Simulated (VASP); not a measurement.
A run of VASP 6.6.1:

INCAR

```
SYSTEM = B9CN9O2
PREC = Accurate ; ENCUT = 520
EDIFF = 1E-7 ; ISMEAR = 0
SIGMA = 0.05 ; LREAL = Auto
LASPH = .True. ; NELM = 100
ALGO = Fast ; ISIF = 2
LWAVE = .False. ; LCHARG = .True.
GGA = PS ; LELF = .True.
LVHAR = .True. ; NBANDS = 60
```

KPOINTS

```
Automatic mesh
0
Gamma
  2 2 1
  0 0 0
```

POSCAR

```
B9CN9O2
1.0
    7.5300000000      0.0000000000      0.0000000000
   -3.7650000000      6.5211710000      0.0000000000
    0.0000000000      0.0000000000     11.0000000000
B N C O
9 9 1 2
Direct
    0.0016719591     -0.0076874230      0.0759608182
    0.0016284873      0.3254952216      0.0756839091
    0.0016090866      0.6587695676      0.0759613636
    0.3349350341     -0.0077588826      0.0759890909
    0.3348951595      0.3254962951      0.0758428182
    0.3347798527      0.6586810866      0.0761380000
    0.6684255867     -0.0076293046      0.0761124545
    0.6682876844      0.3255036557      0.0758252727
    0.6682652163      0.6587014817      0.0760151818
    0.2238323276      0.1032938716      0.0757653636
    0.2238189658      0.4366137615      0.0755767273
    0.2238328493      0.7699488328      0.0761007273
    0.5571651047      0.1032816039      0.0759365455
    0.5571708749      0.4366105413      0.0756867273
    0.5571782992      0.7699512864      0.0768077273
    0.8905150021      0.1033078262      0.0755059091
    0.8904983488      0.4366221956      0.0757650909
    0.8904884864      0.7699437724      0.0762433636
    0.6562528497      0.7475795375      0.3902497273
    0.7957987284      0.9145998472      0.3908382727
    0.5168041807      0.5804997293      0.3901770909
```

Potentials or basis: VASP PAW PBE potentials, release 64 (B, N, C, O).

Run with:

```console
$ cat potpaw_PBE.64/B/POTCAR potpaw_PBE.64/N/POTCAR potpaw_PBE.64/C/POTCAR potpaw_PBE.64/O/POTCAR > POTCAR
$ mpirun -np 1 vasp_std > vasp.out
```

Hardware: 1 thread of AMD EPYC 9R45 96-Core Processor (Zen 5), with other jobs on the host.

Q: How long does it take, and how much memory?

A: Wall time 3 min on 1 thread of AMD EPYC 9R45 96-Core Processor (Zen 5), on a shared host, peak memory 0.59 GiB. Counts: scf iterations 24, k points 4.
